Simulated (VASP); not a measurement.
Input:

```
CELL_PARAMETERS angstrom
      2.45408     0.00000     0.00000
     -0.81803     2.31373     0.00000
      0.00000     0.00000    24.82919
ATOMIC_POSITIONS crystal
  Fe 0.50000 0.50000 0.33874
  Fe 0.00000 0.00000 0.41896
  Fe 0.50000 0.50000 0.50000
  Fe 0.00000 0.00000 0.58104
  Fe 0.50000 0.50000 0.66126
```
Starting moments (μB, in the order of the record's atoms Fe Fe Fe Fe Fe): 2.5 2.5 2.5 2.5 2.5.

These are PBE GGA, VASP's PBE PAW potentials (set 64) (plane waves; VASP 6.6.1) values and carry that method's errors. Settings: PREC = Normal, 400 eV cut-off, 12×12×1 Γ-centred mesh, first-order Methfessel-Paxton smearing of 0.10 eV, potentials Fe.

Problem. Predict the cell moment, energy per atom (σ→0), band gap (on the k-mesh) with the smallest direct gap where there is one.

Solution. 
The band gap (on the k-mesh) is none (metal, semimetal or under 0.01 eV) and the cell moment comes out as 12.02 μB. The energy per atom (σ→0) is -7.895 eV/atom.

Problem. Give the moment on each site (PAW-sphere projection).

Solution. 
```tsv
site	moment (μB)
Fe1	2.53
Fe2	2.30
Fe3	2.26
Fe4	2.30
Fe5	2.53
```

The absolute energy has meaning only against runs of the same code, potentials and settings.

The cell is a thin slab with vacuum, built from Fe (bcc): (110) face.
